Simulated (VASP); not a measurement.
A (001) film of HgTe (zinc blende) is held to a substrate: the a axis is strained and b keeps its length, while the normal axis and the ions relax (no surfaces; a periodic cell). The unstrained cell, as relaxed on a 6×6×5 mesh (its normal axis came out slightly too short for a truly cubic crystal, so small offsets in the normal strain mean nothing):

```xyz
4
Lattice="4.6103 0.0000 0.0000 0.0000 4.6103 0.0000 0.0000 0.0000 6.5020" Properties=species:S:1:pos:R:3 pbc="T T T"
Hg     4.6103     4.6103     6.5020
Hg     2.3051     2.3051     3.2510
Te     2.3051     0.0000     1.6255
Te     0.0000     2.3051     4.8765
```

All values below come from PBEsol GGA, VASP's PBE PAW potentials (set 64) (plane waves; VASP). The films relaxed at 500 eV, and energies are at 400 eV on a 7×7×5 Γ-centred mesh. The normal strain counts from the bulk cell relaxed at the lower cut-off.

Unless said otherwise, spin-orbit coupling is left out, though it shifts the bands of the heavy elements here.

```csv
strain along a (%),strain along the normal (%),E over the lowest row (meV/atom)
-2,…,…
-1,+0.82,0.1
+1,-0.69,0.0
+2,…,…
```

**Question.** Fill in the missing entries.

**Answer.** 
- -2, strain along the normal (%): +1.47
- -2, E over the lowest row (meV/atom): 1.4
- +2, strain along the normal (%): -1.43
- +2, E over the lowest row (meV/atom): 1.2

Runs of the series that failed, ran out of time, didn't relax or are held back are left out.

The compound is HgTe in the zinc blende structure.
